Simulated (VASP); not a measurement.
# Si (a cell with a defect) in VASP: single point with PBE+D3(BJ)

Aim: the single point of Si (a cell with a defect) with PBE+D3(BJ).

Program: VASP 6.6.1. These are calculated values, not measurements. Logs are shortened: lines on timing, memory, paths and dates and some standing lists are left out, and cuts for length are marked.

## Step 1: The cell of the first run

The cell holds a defect, 63 atoms: a = 10.860 Å, b = 10.860 Å, c = 10.860 Å, α = 90.00°, β = 90.00°, γ = 90.00°.

## Step 2: Single point, PBE+D3(BJ)

INCAR reads:

```
ALGO     = Normal         # electronic algorithm
EDIFF    = 1E-6           # SCF threshold, eV
ENCUT    = 400            # plane-wave cutoff, eV
GGA      = PE             # functional
GGA_COMPAT= False        
ISIF     = 2              # what is computed and relaxed
ISMEAR   = 0              # smearing method
IVDW     = 12             # dispersion correction
LASPH    = True           # aspherical terms in the spheres
LCHARG   = False          # write CHGCAR
LREAL    = Auto         
LWAVE    = False          # write WAVECAR
NBANDS   = 163            # bands
NELECT   = 254.0        
NELM     = 120            # most SCF steps
PREC     = Accurate       # precision mode
SIGMA    = 0.02           # smearing width, eV
```

KPOINTS reads:

```
k-points
0
Gamma
  1 1 1
```

POSCAR reads:

```
Si
1.0
   10.8600000000      0.0000000000      0.0000000000
    0.0000000000     10.8600000000      0.0000000000
    0.0000000000      0.0000000000     10.8600000000
Si
63
Direct
    0.4174299263      0.1160657459     -0.0874804788
    0.5991771639      0.1318631676      0.0966745856
    0.7488505525      0.2538017495     -0.0031310313
    0.8755808471      0.3720859116      0.1296802026
    0.7334829650      0.0055636280      0.2347766114
    0.8697828729      0.1211371087      0.3696760589
    0.0002139963      0.0003263352     -0.0005921731
    0.1280134438      0.1235812155      0.1228655617
    0.2605612339      0.2451325967      0.0031767956
    0.3713402394      0.3821787293      0.1296666667
    0.5000518416      0.5009933702     -0.0001017495
    0.6245626151      0.6254273481      0.1237858195
    0.7447097606      0.7513195212     -0.0042773481
    0.8687873849      0.8777572744      0.1221915285
    0.2527266114     -0.0000799263      0.2484421731
    0.3760690608      0.1252624309      0.3742977901
    0.4972600368      0.2516247698      0.2481443831
    0.6267426335      0.3729627993      0.3734813076
    0.7501325967      0.5026013812      0.2504446593
    0.8754629834      0.6263434622      0.3759788214
    0.4998000921      0.0007165746      0.5001825046
    0.6270764273      0.1250438306      0.6239816759
    0.7513417127      0.2485536832      0.4980689687
    0.8765182320      0.3741468692      0.6257307551
    0.7488524862      0.0021200737      0.7516861878
    0.8750391344      0.1259868324      0.8756080110
    0.0011837017      0.4935930939      0.0002518416
    0.1196794659      0.6259778085      0.1219948435
    0.2502299263      0.7481856354      0.0024765193
    0.3783360037      0.8687806630      0.1265286372
    0.0019849908      0.2445697974      0.2512543278
    0.1256771639      0.3732358195      0.3754810313
    0.2448280847      0.5077999079      0.2534086556
    0.3748974217      0.6225393186      0.3829821363
    0.4981998158      0.7433174954      0.2539139963
    0.6223779006      0.8768805709      0.3702544199
   -0.0011537753     -0.0050894107      0.4991397790
    0.1292812155      0.1204842541      0.6279246777
    0.2502362799      0.2466783610      0.5018347145
    0.3753828729      0.3654887661      0.6339879374
    0.4981311234      0.4912562615      0.5033245856
    0.6228209024      0.6255845304      0.6186137201
    0.7484240331      0.7525441989      0.4973247698
    0.8741989871      0.8724808471      0.6287557090
    0.2638383057      0.0056218232      0.7661212707
    0.5092537753      0.2444396869      0.7602297422
    0.6308772560      0.3834247698      0.8712660221
    0.7532406077      0.5088801105      0.7453642726
    0.8778728361      0.6257121547      0.8774616022
   -0.0039024862      0.7513805709      0.2477027624
    0.1257153775      0.8740438306      0.3715334254
    0.0002843462      0.4989852670      0.4994339779
    0.1254188766      0.6238310313      0.6243094843
    0.2494167587      0.7521090239      0.5024535912
    0.3752745856      0.8773792818      0.6298143646
    0.0028851750      0.2461756906      0.7502035912
    0.1306926335      0.3682755985      0.8746739411
    0.2507780847      0.4997875691      0.7512920810
    0.3755568140      0.6252855433      0.8756164825
    0.5016639042      0.7471067219      0.7498352670
    0.6171128913      0.8787274401      0.8753007366
    0.0038393186      0.7485775322      0.7526740331
    0.1294069982      0.8761085635      0.8763906998
```

Potentials or basis: VASP PAW PBE potentials, release 64 (Si).

Launch:

```sh
cat potpaw_PBE.64/Si/POTCAR > POTCAR
mpirun -np 1 vasp_gam > vasp.out
```

OUTCAR:

```text
EDIFF = 1E-6
   ENCUT = 400
   GGA = PE
   ISIF = 2
   ISMEAR = 0
   IVDW = 12
   LASPH = True
   LREAL = Auto
   NELECT = 254.0
   NELM = 120
   PREC = Accurate
 IVDW          = 12

 ion  position               nearest neighbor table
   1  0.417  0.116  0.913-  46 2.38   9 2.42  45 2.60   2 2.82
   2  0.599  0.132  0.097-   3 2.36  17 2.37   5 2.50   1 2.82
   3  0.749  0.254  0.997-  47 2.34  26 2.35   2 2.36   4 2.37
   4  0.876  0.372  0.130-  31 2.35  27 2.36  19 2.36   3 2.37
   5  0.733  0.006  0.235-  36 2.36  14 2.36   6 2.43   2 2.50
   6  0.870  0.121  0.370-  31 2.35  23 2.35  37 2.41   5 2.43
[... 21 lines left out ...]
  28  0.120  0.626  0.122-  29 2.34  27 2.34  50 2.35  33 2.35
  29  0.250  0.748  0.002-  28 2.34  30 2.34  63 2.35  59 2.35
  30  0.378  0.869  0.127-  35 2.34  29 2.34  15 2.38
  31  0.002  0.245  0.251-   6 2.35   8 2.35   4 2.35  32 2.36
  32  0.126  0.373  0.375-  52 2.35  33 2.36  31 2.36  39 2.37
  33  0.245  0.508  0.253-  34 2.35  28 2.35  10 2.36  32 2.36
  34  0.375  0.623  0.383-  35 2.34  54 2.35  33 2.35  41 2.35
  35  0.498  0.743  0.254-  30 2.34  34 2.34  36 2.35  12 2.35
  36  0.622  0.877  0.370-  35 2.35  21 2.36   5 2.36  43 2.37
[... 22 lines left out ...]
  59  0.376  0.625  0.876-  11 2.34  60 2.34  58 2.35  29 2.35
  60  0.502  0.747  0.750-  61 2.34  59 2.34  42 2.35  55 2.36
  61  0.617  0.879  0.875-  60 2.34  13 2.35  25 2.38
  62  0.004  0.749  0.753-  49 2.34  53 2.35  63 2.36  44 2.37
  63  0.129  0.876  0.876-  29 2.35  45 2.35   7 2.36  62 2.36

  LATTYP: Found a simple cubic cell.
 ALAT       =    10.8600000000

  Lattice vectors:

 A1 = (  10.8600000000,   0.0000000000,   0.0000000000)
 A2 = (   0.0000000000,  10.8600000000,   0.0000000000)
 A3 = (   0.0000000000,   0.0000000000,  10.8600000000)

Analysis of symmetry for initial positions (statically):
=====================================================================
 Subroutine PRICEL returns:
 Original cell was already a primitive cell.

 Routine SETGRP: Setting up the symmetry group for a
 simple cubic supercell.

 Subroutine GETGRP returns: Found  1 space group operations
 (whereof  1 operations were pure point group operations)
 out of a pool of 48 trial point group operations.

The static configuration has the point symmetry C_1 .

Analysis of symmetry for dynamics (positions and initial velocities):
=====================================================================
 Subroutine PRICEL returns:
 Original cell was already a primitive cell.

 Routine SETGRP: Setting up the symmetry group for a
 simple cubic supercell.

 Subroutine GETGRP returns: Found  1 space group operations
 (whereof  1 operations were pure point group operations)
 out of a pool of 48 trial point group operations.

The dynamic configuration has the point symmetry C_1 .

 Subroutine INISYM returns: Found  1 space group operations
 (whereof  1 operations are pure point group operations),
 and found     1 'primitive' translations

----------------------------------------------------------------------------------------

                                     Primitive cell

  volume of cell :    1280.8241

  direct lattice vectors                    reciprocal lattice vectors
    10.860000000  0.000000000  0.000000000     0.092081031  0.000000000  0.000000000
     0.000000000 10.860000000  0.000000000     0.000000000  0.092081031  0.000000000
     0.000000000  0.000000000 10.860000000     0.000000000  0.000000000  0.092081031

  length of vectors
    10.860000000 10.860000000 10.860000000     0.092081031  0.092081031  0.092081031

  position of ions in fractional coordinates (direct lattice)
     0.417429926  0.116065746  0.912519521
     0.599177164  0.131863168  0.096674586
     0.748850553  0.253801749  0.996868969
     0.875580847  0.372085912  0.129680203
     0.733482965  0.005563628  0.234776611
     0.869782873  0.121137109  0.369676059
[... 55 lines left out ...]
     0.003839319  0.748577532  0.752674033
     0.129406998  0.876108563  0.876390700

  ion indices of the primitive-cell ions
   primitive index   ion index
                 1           1
                 2           2
                 3           3
                 4           4
                 5           5
                 6           6
[... 55 lines left out ...]
                62          62
                63          63

----------------------------------------------------------------------------------------

 KPOINTS: k-points

Automatic generation of k-mesh.
 Grid dimensions read from file:
 generate k-points for:    1    1    1

 Generating k-lattice:

  Cartesian coordinates                     Fractional coordinates (reciprocal lattice)
     0.092081031  0.000000000  0.000000000     1.000000000  0.000000000  0.000000000
     0.000000000  0.092081031  0.000000000     0.000000000  1.000000000  0.000000000
     0.000000000  0.000000000  0.092081031     0.000000000  0.000000000  1.000000000

  Length of vectors
     0.092081031  0.092081031  0.092081031

  Shift w.r.t. Gamma in fractional coordinates (k-lattice)
     0.000000000  0.000000000  0.000000000

 Subroutine IBZKPT returns following result:
 ===========================================

 Found      1 irreducible k-points:

 Following reciprocal coordinates:
            Coordinates               Weight
  0.000000  0.000000  0.000000      1.000000
   k-points           NKPTS =      1   k-points in BZ     NKDIM =      1   number of bands    NBANDS=    163
   number of dos      NEDOS =    301   number of ions     NIONS =     63
   total plane-waves  NPLWV = 373248
   dimension x,y,z NGX =    72 NGY =   72 NGZ =   72
   dimension x,y,z NGXF=   144 NGYF=  144 NGZF=  144
   ions per type =              63
   NGX,Y,Z   is equivalent  to a cutoff of  11.02, 11.02, 11.02 a.u.
   NGXF,Y,Z  is equivalent  to a cutoff of  22.04, 22.04, 22.04 a.u.
 SYSTEM =  unknown system
   PREC   = accura    normal or accurate (medium, high low for compatibility)
   ISTART =      0    job   : 0-new  1-cont  2-samecut
   ICHARG =      2    charge: 1-file 2-atom 10-const
   ISPIN  =      1    spin polarized calculation?
   LNONCOLLINEAR =      F non collinear calculations
   LSORBIT =      F    spin-orbit coupling
   LASPH  =      T    aspherical Exc in radial PAW
   ENCUT  =  400.0 eV  29.40 Ry    5.42 a.u.  17.71 17.71 17.71*2*pi/ulx,y,z
   NELM   =    120;   NELMIN=  2; NELMDL= -5     # of ELM steps
   EDIFF  = 0.1E-05   stopping-criterion for ELM
   LREAL  =      T    real-space projection
   EDIFFG = 0.1E-04   stopping-criterion for IOM
   NSW    =      0    number of steps for IOM
   IBRION =     -1    ionic relax: 0-MD 1-quasi-New 2-CG
   NFREE  =      0    steps in history (QN), initial steepest desc. (CG)
   ISIF   =      2    stress and relaxation
   ISYM   =      2    0-nonsym 1-usesym 2-fastsym
   POTIM  = 0.5000    time-step for ionic-motion
   TEBEG  =    0.0;   TEEND  =   0.0 temperature during run
   PSTRESS=    0.0 pullay stress
   NELECT =     254.0000    total number of electrons
   NUPDOWN=      -1.0000    fix difference up-down
   EMIN   =  10.00;   EMAX   =-10.00  energy-range for DOS
   EFERMI =   0.00;   METHOD = LEGACY
   ISMEAR =     0;   SIGMA  =   0.02  broadening in eV -4-tet -1-fermi 0-gaus
   EFERMI_NEDOS =   21; number of points for ismear=-14 and -15
   IALGO  =     38    algorithm
   IMIX   =      4    mixing-type and parameters
     AMIX     =   0.40;   BMIX     =  1.00
     AMIX_MAG =   1.60;   BMIX_MAG =  1.00
  volume/ion in A,a.u.               =      20.33       137.20
  Fermi-wavevector in a.u.,A,eV,Ry     =   0.954677  1.804077 12.400449  0.911407
  Thomas-Fermi vector in A             =   2.083445
   LORBIT       =      0    0 simple, 1 ext, 2 COOP (PROOUT), +10 PAW based schemes
   GGA     = PE    functional components
   LHFCALC =     F    Hartree Fock is set to
   AEXX    =    0.0000 exact exchange contribution
   IVDW    =    12    specifies the selected vdW correction
   LEPSILON=     F    determine dielectric tensor
   LRPA    =     F    only Hartree local field effects (RPA)
 non-spin polarized calculation
 Gauss-broadening in eV      SIGMA  =   0.02
  energy-cutoff  :      400.00
  volume of cell :     1280.82
 maximum number of plane-waves:     11564
 NGX is ok and might be reduce to    70
   NGX = 35   NGY = 35   NGZ = 35

 number of electron     253.9999993 magnetization

 Free energy of the ion-electron system (eV)
  ---------------------------------------------------
  ext. energy  EPLUGINS =         0.00000000
  ---------------------------------------------------
  free energy    TOTEN  =      -319.44187674 eV

  energy without entropy =     -319.44115198  energy(sigma->0) =     -319.44151436

 E-fermi :   6.2812     XC(G=0):  -9.3800

 val. band max:        6.2440666838   @ k =   0.0000   0.0000   0.0000
 cond. band min:       6.3182386156   @ k =   0.0000   0.0000   0.0000
 fundamental gap:      0.0741719318
 Fermi energy:         6.2811526497

 k-point     1 :       0.0000    0.0000    0.0000
  band No.  band energies     occupation
      1      -6.2132      2.00000
      2      -5.1759      2.00000
      3      -5.1681      2.00000
      4      -5.1598      2.00000
      5      -5.1447      2.00000
      6      -5.1136      2.00000
[... 131 lines left out ...]
    138       6.9107      0.00000
    139       6.9331      0.00000
 [bands above 139 left out]

------------------------ aborting loop because EDIFF is reached ----------------------------------------

 Edisp (eV)  -19.91111

 E6    (eV) :   -11.6582

 E8    (eV) :    -8.2529

  FORCE on cell =-STRESS in cart. coord.  units (eV):
  Direction    XX          YY          ZZ          XY          YZ          ZX
  --------------------------------------------------------------------------------------
  -------------------------------------------------------------------------------------
  Total       6.43589    19.45345     8.68881     4.86065    -1.59387    -5.52762
  in kB       8.05062    24.33424    10.86880     6.08016    -1.99377    -6.91447
  external pressure =       14.42 kB  Pullay stress =        0.00 kB

 VOLUME and BASIS-vectors are now :
 -----------------------------------------------------------------------------
  energy-cutoff  :      400.00
  volume of cell :     1280.82
      direct lattice vectors                 reciprocal lattice vectors
    10.860000000  0.000000000  0.000000000     0.092081031  0.000000000  0.000000000
     0.000000000 10.860000000  0.000000000     0.000000000  0.092081031  0.000000000
     0.000000000  0.000000000 10.860000000     0.000000000  0.000000000  0.092081031

 POSITION                                       TOTAL-FORCE (eV/Angst)
 -----------------------------------------------------------------------------------
      4.53329      1.26047      9.90996        -0.186227      0.068182     -0.136987
      6.50706      1.43203      1.04989         0.005238     -0.045131      0.029851
      8.13252      2.75629     10.82600        -0.012057     -0.033037      0.012959
      9.50881      4.04085      1.40833        -0.011240     -0.003776     -0.031084
      7.96562      0.06042      2.54967         0.037585     -0.020227      0.031448
      9.44584      1.31555      4.01468         0.022862      0.008695      0.020531
[... 55 lines left out ...]
      0.04169      8.12955      8.17404        -0.015710      0.018999     -0.005831
      1.40536      9.51454      9.51760        -0.002851     -0.010822      0.011007
 -----------------------------------------------------------------------------------
    total drift:                                0.002921     -0.003602     -0.001662

  FREE ENERGIE OF THE ION-ELECTRON SYSTEM (eV)
  ---------------------------------------------------
  free  energy   TOTEN  =      -339.3529870664 eV

  energy  without entropy=     -339.3522623013  energy(sigma->0) =     -339.35262468
```

It took 5.6 min on 1 thread of AMD EPYC 7R13, shared host; peak memory 0.69 GiB.

Results:

```yaml
Free_energy: -339.3530 eV
Largest_force: 0.241 eV/Å
Dispersion_energy_per_atom: -0.316 eV
```

Forces on the atoms (eV/Å):
```
Si  -0.186  0.068 -0.137
Si   0.005 -0.045  0.030
Si  -0.012 -0.033  0.013
Si  -0.011 -0.004 -0.031
Si   0.038 -0.020  0.031
Si   0.023  0.009  0.021
Si   0.006 -0.004  0.013
Si  -0.012  0.010  0.005
Si  -0.039  0.028  0.000
Si  -0.001 -0.003 -0.013
Si   0.002 -0.009  0.012
Si   0.002 -0.009  0.004
Si   0.028 -0.019  0.031
Si   0.016 -0.005  0.001
Si   0.030 -0.001 -0.021
Si  -0.001 -0.002  0.010
Si   0.005 -0.007  0.004
Si   0.004 -0.013 -0.001
Si   0.019 -0.017 -0.009
Si  -0.002 -0.001 -0.002
Si   0.010 -0.007  0.009
Si  -0.011  0.000  0.012
Si  -0.005 -0.015  0.018
Si  -0.001  0.001 -0.009
Si  -0.002 -0.019  0.019
Si  -0.001 -0.007  0.002
Si  -0.004  0.003  0.014
Si  -0.001 -0.005  0.019
Si  -0.001 -0.014  0.004
Si   0.001  0.004 -0.029
Si  -0.012  0.011 -0.003
Si  -0.002 -0.001  0.001
Si   0.028 -0.018 -0.011
Si   0.004  0.019 -0.014
Si   0.014  0.023 -0.007
Si   0.013 -0.010  0.014
Si   0.026  0.010  0.008
Si  -0.001  0.014  0.003
Si  -0.004  0.001  0.002
Si   0.000  0.045 -0.051
Si   0.028  0.024 -0.020
Si   0.011 -0.003  0.026
Si   0.007 -0.009  0.019
Si   0.000  0.017 -0.010
Si   0.000 -0.027 -0.009
Si  -0.039  0.046 -0.047
Si  -0.013 -0.024  0.003
Si   0.006 -0.025  0.014
Si  -0.001 -0.003 -0.004
Si   0.009  0.007  0.008
Si   0.022  0.004  0.007
Si   0.003  0.001  0.008
Si  -0.010  0.012  0.006
Si   0.011 -0.002  0.011
Si   0.013 -0.009 -0.007
Si  -0.010  0.010  0.007
Si  -0.010  0.019  0.001
Si   0.005  0.001 -0.016
Si   0.001 -0.006  0.003
Si   0.003  0.001  0.011
Si   0.018 -0.003  0.022
Si  -0.016  0.019 -0.006
Si  -0.003 -0.011  0.011
```

Caveat: the k points lie up to 0.58 Å⁻¹ apart; the cell carries a net charge on a neutralising background, which shifts energy and pressure; the cell is charged against a uniform background, so pressure and absolute levels hang on convention.
